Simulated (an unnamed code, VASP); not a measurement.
## Co (vacuum gap of 5.0 A between two Co(111) faces): VASP beside the unnamed code

Wanted: the spread between two codes on one cell, functional and k mesh. The cell is taken from a series of runs on this material, whose earlier steps may have relaxed, scaled, displaced or heated it; both programs get it as it stands.

Main program and level: unnamed code; plane waves, with VASP 6.6.1 beside it; PBEsol.

### Step 1. Set-up

The cell holds 12 atoms: 12 Co. Cell: a = 2.489 Å, b = 2.489 Å, c = 27.355 Å, α = 90.0°, β = 90.0°, γ = 60.0°. The structure's axis is c.

### Step 2. The unnamed code: single point, PBEsol

The unnamed code runs on its default PAW (the set named soft_2) files.

A single point takes one fixed geometry, so differences don't come from the geometry; what else differs is listed under the comparison.

The input, input.yaml:

```yaml
crystal:
  lattice:
    - [2.4890158698, 0.0, 0.0]
    - [1.2445079349, 2.1555509736, 0.0]
    - [0.0, 0.0, 27.355002423]
  atoms:
    - { symbol: Co, position: [0.0, 0.0, 0.0], spin: 1.7 }
    - { symbol: Co, position: [0.333333333, 0.333333333, 0.0742925523], spin: 1.7 }
    - { symbol: Co, position: [0.666666667, 0.666666667, 0.1485851046], spin: 1.7 }
    - { symbol: Co, position: [0.0, 0.0, 0.2228776568], spin: 1.7 }
    - { symbol: Co, position: [0.333333333, 0.333333333, 0.2971702091], spin: 1.7 }
    - { symbol: Co, position: [0.666666667, 0.666666667, 0.3714627614], spin: 1.7 }
    - { symbol: Co, position: [0.0, 0.0, 0.5542446863], spin: 1.7 }
    - { symbol: Co, position: [0.333333333, 0.333333333, 0.6285372386], spin: 1.7 }
    - { symbol: Co, position: [0.666666667, 0.666666667, 0.7028297909], spin: 1.7 }
    - { symbol: Co, position: [0.0, 0.0, 0.7771223432], spin: 1.7 }
    - { symbol: Co, position: [0.333333333, 0.333333333, 0.8514148954], spin: 1.7 }
    - { symbol: Co, position: [0.666666667, 0.666666667, 0.9257074477], spin: 1.7 }
magnetization:
  spin_polarized: true
kpoints:
  mp_grid: { grid: [11, 11, 1] }
hamiltonian:
  xc: pbesol
scf:
  occupations: { method: fermi_dirac, width: 0.1 }
  convergence: { dr2_threshold: 1.0e-08 }
output:
  transmission: { leads: [[0, 3]], e_range: [-0.4, 0.4], de: 0.4, kmesh: [8, 8] }
  write_potential: true
  write_density: true
  volumetric_format: npy
  elf: true
```

Launch:

```sh
$ dft run input.yaml --threads 4 --pin off --max-ram 8192MiB --backend cpu --events-out ev --progress --plain --runs-dir out
```

Numbers of over 12 decimals in the logs are rounded to 6 here.

The program printed:

```text
Engine: dft, aarch64-unknown-linux-gnu
Pseudopotentials: kind: paw
Pseudopotential: Co, paw, valence charge 17, recommended cutoff 420 eV (normal), Co.paw
Functional definition: PBEsol
  exchange = pbesol_x
  correlation = pbesol_c
Crystal: 12 atoms, lattice volume = 146.765 Å³
Basis set: ecut = 420 eV, 2773 PW (Γ)
Bands: 135, of which v1, the nominal top of the filled ones, is band 102 counted from 1 (101 counted from 0)
Symmetry: 12 space group operations
Space group: P-3m1 (ITA 164), of the structure as read, at distance tolerance 5.3e-5 Å
Magnetic group: BNS 164.85 (UNI 1315), of the structure as read, at distance tolerance 5.3e-5 Å
k-points: 16 of 121
Non-local potential: Co, projectors of the file, l = 0: 3, l = 1: 2, l = 2: 3, l = 3: 1
PAW form: soft (Blöchl's): semilocal exchange-correlation on the pseudo side does not see the compensation charge
PAW frozen core: Co, regenerated for the run's functional, and the local potential with it (the file was generated under x = pbe(κ = 0.804, μ = 0.219515), c = pbe(β = 0.066725))
PAW one-centre angular grid: Co, 590 points (default); XC on 64 Gauss nodes
Initial density: superposition of atomic densities (chi_scale 0.1, normalization cell)
Starting moments: Σ|m| = 20.4 μB on 12 of 12 sites
Initial wavefunctions: pseudopotential atomic-orbital guess
Functional: x = pbesol(κ = 0.804, μ = 0.123457), c = pbesol(β = 0.046)
SCF iter   1: F=—  HF=-61111.630487 eV  |F-HF|=—  |Δ(HF+E_count)|=         —  Δρ=1.07e-1 (↑3.13e-2 ↓1.07e-1)  dr2=2.43e1  dr2_m=2.52e0  M=20.582 μB ∫|m|=21.246 μB  β_m=0.30  ethr=3.10e-3  ⟨swp⟩=5.8  Hψ=14636  notcnv=0  defer=179
Mixer restart at iter 1: flushing history
preconditioner: auto → Kerker (q_TF=auto, 2.882 Å⁻¹)  [metal: Δε(μ)=0.013 eV  Ē_g=8.042 eV  σ=0.100 eV  W_gap=0.03  n_scr=24 (ndim 8)  ℏωp=31.9 eV  f_vac=0.084  D(μ)=14.72/eV (n_scr^D=198)]
spin=Collinear: Kerker preconditioning applied to the charge; magnetization (m = ρ↑ − ρ↓) channel mixes plain (no charge-response kernel on spin).
SCF iter   2: F=—  HF=-61106.855653 eV  |F-HF|=—  |Δ(HF+E_count)|=    4.77e0  Δρ=5.18e-2 (↑2.90e-2 ↓5.18e-2)  dr2=1.92e1  dr2_m=2.04e0  M=20.880 μB ∫|m|=21.761 μB  β_m=0.39  ethr=3.10e-3  ⟨swp⟩=2.2  Hψ=7090  notcnv=0  defer=382
SCF iter   3: F=—  HF=-61109.798133 eV  |F-HF|=—  |Δ(HF+E_count)|=    2.94e0  Δρ=2.82e-2 (↑2.82e-2 ↓2.23e-2)  dr2=1.94e1  dr2_m=7.32e-1  M=20.507 μB ∫|m|=21.600 μB  β_m=0.61  ethr=3.10e-3  ⟨swp⟩=1.5  Hψ=4688  notcnv=0  defer=383
SCF iter   4: F=—  HF=-61114.104836 eV  |F-HF|=—  |Δ(HF+E_count)|=    4.31e0  Δρ=2.45e-2 (↑2.45e-2 ↓1.69e-2)  dr2=1.70e1  dr2_m=2.95e-2  M=19.821 μB ∫|m|=21.257 μB  β_m=0.51  ethr=3.10e-3  ⟨swp⟩=2.0  Hψ=4897  notcnv=0  defer=383
SCF iter   5: F=—  HF=-61113.867183 eV  |F-HF|=—  |Δ(HF+E_count)|=   2.38e-1  Δρ=2.46e-2 (↑6.44e-3 ↓2.46e-2)  dr2=1.07e0  dr2_m=2.60e-1  M=19.453 μB ∫|m|=21.084 μB  β_m=0.63  ethr=3.10e-3  ⟨swp⟩=2.2  Hψ=6505  notcnv=0  defer=395
SCF iter   6: F=—  HF=-61114.065546 eV  |F-HF|=—  |Δ(HF+E_count)|=   1.98e-1  Δρ=1.04e-2 (↑1.04e-2 ↓8.42e-3)  dr2=1.15e0  dr2_m=4.42e-2  M=19.545 μB ∫|m|=21.192 μB  β_m=0.68  ethr=5.23e-4  ⟨swp⟩=2.2  Hψ=7710  notcnv=0  defer=411
SCF iter   7: F=—  HF=-61114.057528 eV  |F-HF|=—  |Δ(HF+E_count)|=   8.02e-3  Δρ=5.29e-3 (↑3.81e-3 ↓5.29e-3)  dr2=2.43e-1  dr2_m=1.74e-2  M=19.679 μB ∫|m|=21.360 μB  β_m=0.84  ethr=5.23e-4  ⟨swp⟩=2.1  Hψ=6089  notcnv=0  defer=413
SCF iter   8: F=—  HF=-61114.033599 eV  |F-HF|=—  |Δ(HF+E_count)|=   2.39e-2  Δρ=7.04e-3 (↑2.15e-3 ↓7.04e-3)  dr2=6.24e-1  dr2_m=1.43e-2  M=19.704 μB ∫|m|=21.357 μB  β_m=0.92  ethr=1.19e-4  ⟨swp⟩=2.0  Hψ=5233  notcnv=0  defer=413  recentre
SCF iter   9: F=—  HF=-61114.002993 eV  |F-HF|=—  |Δ(HF+E_count)|=   3.06e-2  Δρ=6.13e-3 (↑3.97e-3 ↓6.13e-3)  dr2=2.13e-1  dr2_m=4.61e-3  M=19.687 μB ∫|m|=21.366 μB  β_m=0.96  ethr=1.19e-4  ⟨swp⟩=2.0  Hψ=5310  notcnv=0  defer=412
SCF iter  10: F=—  HF=-61114.024314 eV  |F-HF|=—  |Δ(HF+E_count)|=   2.13e-2  Δρ=4.31e-3 (↑3.15e-3 ↓4.31e-3)  dr2=8.44e-2  dr2_m=6.48e-4  M=19.725 μB ∫|m|=21.388 μB  β_m=0.78  ethr=1.04e-4  ⟨swp⟩=2.1  Hψ=5412  notcnv=0  defer=412
SCF iter  11: F=—  HF=-61114.019487 eV  |F-HF|=—  |Δ(HF+E_count)|=   4.83e-3  Δρ=2.32e-3 (↑1.71e-3 ↓2.32e-3)  dr2=3.26e-2  dr2_m=3.35e-4  M=19.736 μB ∫|m|=21.397 μB  β_m=0.63  ethr=4.14e-5  ⟨swp⟩=2.0  Hψ=6611  notcnv=0  defer=412
SCF iter  12: F=—  HF=-61114.018968 eV  |F-HF|=—  |Δ(HF+E_count)|=   5.19e-4  Δρ=1.06e-3 (↑8.16e-4 ↓1.06e-3)  dr2=3.70e-3  dr2_m=7.51e-5  M=19.735 μB ∫|m|=21.396 μB  β_m=0.82  ethr=1.60e-5  ⟨swp⟩=2.2  Hψ=5555  notcnv=0  defer=412
SCF iter  13: F=—  HF=-61114.020749 eV  |F-HF|=—  |Δ(HF+E_count)|=   1.78e-3  Δρ=1.17e-3 (↑8.44e-4 ↓1.17e-3)  dr2=1.29e-2  dr2_m=1.26e-4  M=19.730 μB ∫|m|=21.391 μB  β_m=0.64  ethr=1.81e-6  ⟨swp⟩=2.4  Hψ=8224  notcnv=0  defer=412  recentre
[...]
SCF 1 converged in 27 iterations: F = -61114.021202 eV  dr2 = 1.56e-9
  greatest PAW one-centre occupation: 1.002 electrons in one spin orbital (limit 2), on the Co atom at site 6 (counted from 0), in its partial waves of l = 1
transmission: 86 of 860 steps passed
transmission: 172 of 860 steps passed
[...]
transmission: 860 of 860 steps passed
SCF converged after 27 iterations
Magnetization: 19.7285 μB (111.8642 up, 92.1358 down)
Absolute magnetization: 21.3945 μB (∫|ρ↑−ρ↓|, with the PAW one-centre terms)
Spin contamination: 0.3161 ħ² per cell (⟨S²⟩ above its minimum at these occupations)
Per-site moments (μB) at R_I (Å): [(1.683372, 1.026719), (1.683892, 1.026719), (1.686632, 1.026719), (1.675470, 1.026719), (1.712698, 1.026719), (1.792593, 1.026719), (1.792593, 1.026719), (1.712698, 1.026719), (1.675470, 1.026719), (1.686632, 1.026719), (1.683892, 1.026719), (1.683372, 1.026719)]
Free energy (F): -61114.021202 eV
Harris-Foulkes:  -61114.021202 eV  (|F-HF|=1.40e-9)
Internal energy: -61113.561730 eV  (E = F + TS)
E sigma→0 (E₀):  -61113.791466 eV
Entropy (-TS):   -0.459473 eV (-38.289 meV/atom)
Fermi energy:    15.996503 eV
--- Per-component energies (eV) ---
  E_band       = -3469.194550
  E_kinetic    = 5436.366304
  E_local      = -73393.049855  (includes V_loc(G=0)·N_el)
  E_nonlocal   = 5472.332719
  E_hartree    = 33653.256553
  E_xc         = -1887.694931
  E_vxc        = -2447.016444  (∫ρ·V_xc dr)
  E_paw        = -17791.684800  (= ΣΔE_a)
  E_vpaw       = -5844.340003  (= ΣTr[D̂ρ^β])
  E_aug_tail   = 0.000806  (compensation charges beyond the density's cutoff)
  E_ewald      = -12605.349557
  E_core_change = 2.261031  (= ΣΔE_core)
  E_smearing   = -0.459473  (= −TS)
  E_closure    = 0.000000  (closes the sum)
  Σ components = -61114.021202   (vs F -61114.021202, Δ=0.00e0)
--- Band table (eV; the first three rows and the last of 32) ---
  k-point 0 ↑: bands = [... 98 lower, 14.3527, 14.3592, 14.3684, 14.3684, 14.3885, 14.3885, 14.4932, 14.4932, ... 29 higher]
  k-point 1 ↑: bands = [... 98 lower, 14.2298, 14.2683, 14.3170, 14.3270, 14.3933, 14.4050, 14.4517, 14.4611, ... 29 higher]
  k-point 2 ↑: bands = [... 98 lower, 14.1068, 14.1634, 14.2042, 14.3076, 14.3440, 14.4090, 14.5004, 14.5380, ... 29 higher]
  k-point 15 ↓: bands = [... 98 lower, 16.7863, 16.8279, 16.8811, 16.9307, 16.9669, 17.0066, 17.0149, 17.0387, ... 29 higher]
--- Transmission ---
  basis      : 43 plane waves across, 43 finite elements along
  points     : 10, standing for a mesh of 8 x 8
  energies   : 3 from -0.400000 to 0.400000 eV about the Fermi level, 0.400000 eV apart; the leads are filled to 0.000000 eV, and channels, transmission and decay are at 0.000000 eV
  crystal 0  : Co3, at the sites [0, 3], period 6.0968 Å, over 24.39 Å; its Hamiltonian steps by up to 1327.0 meV: too much for a lead, lay more layers or, if its atoms are ordered, name the step of that order
    offset         : up to 0.0000 Å between an atom of the period and one for which it stands
    channels       : 6.093750e-1 up, 1.687500e0 down
    conductance    : none, the energies end too early or step too widely for 300 K: set another output.transmission.e_range or a lower de, or, where they end at an eighth of basis.ecutwfc, a higher one
    slowest decay  : 0.1485 /Å at (0.0000, 0.0000)
  junction   : crystal 0 to crystal 0, -0.32 to 20.94 Å
    transmission   : 3.642597e-2 up, 3.913515e-2 down
    conductance    : none, the energies end too early or step too widely for 300 K: set another output.transmission.e_range or a lower de, or, where they end at an eighth of basis.ecutwfc, a higher one
```

Run time: 39 s. Hardware: 4 threads of Arm Neoverse V1, shared host; peak memory 0.98 GiB.

The column dr2 measures how far the density is from self-consistency, as an energy; F and HF (Harris–Foulkes) agree once it is small.

[end of part 1 of 2]

[Lines on the potential files, build, host, timing and source positions are cut from VASP's logs without a mark.]

[Logs are printed without paths, hosts, clocks, repeated set-up lines and the standing remarks that a program may print on its own settings, such as how far it seeks lower states.]

[Hosts, paths, dates, database ids (printed as entryN), source tags and the programs' standing remarks are cut or masked in the printed files.]

[VASP runs that did not converge can be left out without a line of their own.]
